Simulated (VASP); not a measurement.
# MoN2 (R3m) in VASP: a series of runs, part 2 of 2

VASP 6.6.1.

### Step 3. Relaxation of shape and atoms at fixed volume, PBE+D3(BJ) (a relaxed cell with its volume scaled by 1.09)

Input file INCAR:

```
  ALGO = Fast
  EDIFF = 1E-7
  EDIFFG = -0.002
  ENCUT = 520
  GGA = PE
  IBRION = 2
  ISIF = 4
  ISMEAR = 0
  IVDW = 12
  LASPH = T
  LCHARG = F
  LREAL = F
  LWAVE = F
  NELM = 80
  NSW = 80
  PREC = Accurate
  SIGMA = 0.02
```

Input file KPOINTS:

```
k-points
0
Gamma
  3 3 3
```

Input file POSCAR:

```
MoN2                                    
1.0
    1.5900345293      0.9180068598      3.8863271689
   -1.5900345293      0.9180068598      3.8863271689
   -0.0000000000     -1.8360137278      3.8863271684
  Mo              N             
     1     2
Direct
     0.0102158428217299    0.0102158428217299    0.0102158428207706
     0.2358763156770693    0.2358763156770693    0.2358763156776875
     0.4139078415012044    0.4139078415012044    0.4139078415015455
```

Potentials or basis: VASP PAW PBE potentials, release 64 (Mo_sv, N).

Started as:

```sh
cat potpaw_PBE.64/Mo_sv/POTCAR potpaw_PBE.64/N/POTCAR > POTCAR
mpirun -np 1 vasp_std > vasp.out
```

OUTCAR:

```text
EDIFF = 1E-7
   EDIFFG = -0.002
   ENCUT = 520
   GGA = PE
   IBRION = 2
   ISIF = 4
   ISMEAR = 0
   IVDW = 12
   LASPH = T
   LREAL = F
   NELM = 80
   NSW = 80
   PREC = Accurate
 IVDW          = 12

 ion  position               nearest neighbor table
   1  0.010  0.010  0.010-   3 2.01   3 2.01   3 2.01   2 2.22   2 2.22   2 2.22   2 2.63
   2  0.236  0.236  0.236-   1 2.22   1 2.22   1 2.22   1 2.63
   3  0.414  0.414  0.414-   1 2.01   1 2.01   1 2.01

  LATTYP: Found a trigonal (rhomboedric) cell.
 ALAT       =     4.2981955822
 COS(alpha) =     0.7263025449

  Lattice vectors:

 A1 = (   1.5900345293,   0.9180068598,   3.8863271689)
 A2 = (  -1.5900345293,   0.9180068598,   3.8863271689)
 A3 = (   0.0000000000,  -1.8360137278,   3.8863271684)

Analysis of symmetry for initial positions (statically):
[... 279 lines left out ...]

[... ionic steps 4 to 12 ...]

--------------------------------------- Ionic step       13  -------------------------------------------

 number of electron      23.9999998 magnetization

------------------------ aborting loop because EDIFF is reached ----------------------------------------
[... 77 lines left out ...]
--------------------------------------- Ionic step       15  -------------------------------------------

 number of electron      23.9999998 magnetization

 Free energy of the ion-electron system (eV)
  ---------------------------------------------------
  ext. energy  EPLUGINS =         0.00000000
  ---------------------------------------------------
  free energy    TOTEN  =       -26.54614417 eV

  energy without entropy =      -26.54457376  energy(sigma->0) =      -26.54535896

 E-fermi :   7.7175     XC(G=0): -11.8443

 val. band max:        7.4818231079   @ k =   0.3333   0.3333   0.3333
 cond. band min:       7.7311937824   @ k =   0.3333   0.0000  -0.0000
 fundamental gap:      0.2493706746
 Fermi energy:         7.7175123755

 k-point     1 :       0.0000    0.0000    0.0000
  band No.  band energies     occupation
      1     -54.2827      2.00000
      2     -28.2794      2.00000
      3     -28.2554      2.00000
      4     -28.2554      2.00000
      5      -9.4603      2.00000
      6      -4.5211      2.00000
[... 137 lines left out ...]
  FREE ENERGIE OF THE ION-ELECTRON SYSTEM (eV)
  ---------------------------------------------------
  free  energy   TOTEN  =       -27.3849696141 eV

  energy  without entropy=      -27.3833992026  energy(sigma->0) =      -27.38418441

 reached required accuracy - stopping structural energy minimisation
```

OSZICAR:

```text
N       E                     dE             d eps       ncg     rms          rms(c)
DAV:   1     0.166431072609E+03    0.16643E+03   -0.13836E+04   192   0.149E+03
DAV:   2    -0.276624437766E+02   -0.19409E+03   -0.19118E+03   256   0.390E+02
DAV:   3    -0.328746532627E+02   -0.52122E+01   -0.52039E+01   224   0.687E+01
[... 116 lines left out ...]
DAV:   1    -0.265461455401E+02   -0.30700E-05   -0.52298E-05   192   0.736E-02    0.626E-03
RMM:   2    -0.265461446551E+02    0.88494E-06   -0.21720E-06   198   0.121E-02    0.448E-03
RMM:   3    -0.265461442879E+02    0.36718E-06   -0.58803E-07   173   0.684E-03    0.218E-03
RMM:   4    -0.265461441780E+02    0.10994E-06   -0.32180E-07   144   0.478E-03    0.539E-04
RMM:   5    -0.265461441688E+02    0.91982E-08   -0.38200E-08   101   0.185E-03
  15 F= -.27384970E+02 E0= -.27384184E+02  d E =-.460818E-06
```

CONTCAR:

```text
MoN2
   1.00000000000000
     1.5599772304862360    0.9006532712569798    4.0375317528153127
    -1.5599772304862360    0.9006532712569798    4.0375317528153127
     0.0000000000000000   -1.8013065492829941    4.0375317520017866
  Mo              N
     1     2
Direct
     0.0089661617560739    0.0089661617560739    0.0089661617551310
     0.2423457931659875    0.2423457931659875    0.2423457931672386
     0.4086880450779423    0.4086880450779423    0.4086880450776342

  0.00000000E+00  0.00000000E+00  0.00000000E+00
  0.00000000E+00  0.00000000E+00  0.00000000E+00
  0.00000000E+00  0.00000000E+00  0.00000000E+00
```

Run time: 38 s. Hardware: 1 thread of AMD EPYC 9R45 (Zen 5), shared host; peak memory 0.15 GiB.

Results:

* Free energy: -27.3850 eV
* Energy gained by relaxing: 31.2 meV/atom
* Ionic steps: 15
* Pressure after relaxing: -9.4 GPa
* Band gap on the k mesh: none (metal or under the smearing width)
* Dispersion energy per atom: -0.280 eV

Step by step:
| step | energy change (eV) | largest force (eV/Å) | pressure (GPa) | volume (Å³) |
| --- | --- | --- | --- | --- |
| 1 | 0.0000 | 1.1557 | -20.03 | 34.04 |
| 2 | -0.0659 | 0.5421 | -13.37 | 34.04 |
| 3 | -0.0661 | 0.5999 | -12.91 | 34.04 |
| 4 | -0.0915 | 0.1196 | -10.14 | 34.04 |
| 5 | -0.0930 | 0.1032 | -9.19 | 34.04 |
| 6 | -0.0935 | 0.0498 | -9.46 | 34.04 |
| 7 | -0.0936 | 0.0111 | -9.39 | 34.04 |
| 8 | -0.0936 | 0.0069 | -9.39 | 34.04 |
| 9 | -0.0936 | 0.0025 | -9.40 | 34.04 |
| 10 | -0.0936 | 0.0011 | -9.37 | 34.04 |
| 11 | -0.0936 | 0.0010 | -9.37 | 34.04 |
| 12 | -0.0936 | 0.0008 | -9.37 | 34.04 |
| 13 | -0.0936 | 0.0020 | -9.36 | 34.04 |
| 14 | -0.0936 | 0.0016 | -9.36 | 34.04 |
| 15 | -0.0936 | 0.0005 | -9.35 | 34.04 |

Final structure:
```
Mo N
1.0
     1.55998    0.90065    4.03753
    -1.55998    0.90065    4.03753
     0.00000   -1.80131    4.03753
Mo N
1 2
Cartesian
  0.0000 0.0000 0.1086
  0.0000 0.0000 2.9354
  0.0000 0.0000 4.9503
```

Caveat: the k mesh is coarse (spacing up to 0.78 Å⁻¹), so the values aren't converged; pairwise dispersion overbinds metals, which lowers pressure and volume.
